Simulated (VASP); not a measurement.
Method: PBE GGA, VASP's PBE PAW potentials (set 64) (plane waves; VASP 6.6.1).

A VASP calculation is set up with these files.

File KPOINTS:
```
Automatic mesh
0
Gamma
 10 10 10
0 0 0
```

INCAR:
```
LREAL  =  .FALSE.   # projection in real space or not
ALGO  =  Normal   # blocked Davidson
SYSTEM  =  Ca
ENCUT  =  400
GGA  =  PE
LCHARG  =  .FALSE.
EDIFF  =  1E-4
ISIF  =  2
LASPH  =  .TRUE.
LWAVE  =  .FALSE.
ISMEAR  =  1   # Methfessel-Paxton
NELM  =  100   # most electronic steps
PREC  =  Accurate
SIGMA  =  0.1   # width (eV)
```

**POSCAR**
```
Ca
1
    0.0000000000     2.8517310000     2.7956580000
    2.8017530000     0.0000000000     2.7956580000
    2.8017530000     2.8517310000     0.0000000000
Ca
1
Direct
  0.0000000000   0.0000000000   0.0000000000
```

POTCAR, in this order: Ca_sv (PBE.64 set). Program: vasp_std.

Question: Predict the energy per atom (σ→0), band gap (on the k-mesh).

Answer: 
```
Quantity                                                     Value
------------------------  ----------------------------------------
energy per atom (σ→0)                               -1925 meV/atom
band gap (on the k-mesh)  none (metal, semimetal or under 0.01 eV)
```

### OSZICAR
```
...
DAV:   3    -0.189605526204E+01   -0.10401E+01   -0.10341E+01  4895   0.302E+01
DAV:   4    -0.193073656131E+01   -0.34681E-01   -0.34665E-01  4589   0.428E+00
DAV:   5    -0.193124963136E+01   -0.51307E-03   -0.51256E-03  5009   0.344E-01    0.226E+00
DAV:   6    -0.192618062392E+01    0.50690E-02   -0.10948E-02  4244   0.131E+00    0.138E+00
DAV:   7    -0.192522327628E+01    0.95735E-03   -0.16434E-02  4081   0.176E+00    0.102E-01
DAV:   8    -0.192483322433E+01    0.39005E-03   -0.20435E-03  4018   0.472E-01    0.208E-02
DAV:   9    -0.192484707342E+01   -0.13849E-04   -0.12431E-04  3824   0.861E-02
   1 F= -.19248471E+01 E0= -.19250187E+01  d E =0.514904E-03
```

The compound is Ca in the fcc structure. The cell was not relaxed at this level, and it is slightly strained from cubic to face-centred orthorhombic. The run is one of a series of settings (EDIFF = 1E-4 against the base run), some of them coarse on purpose.
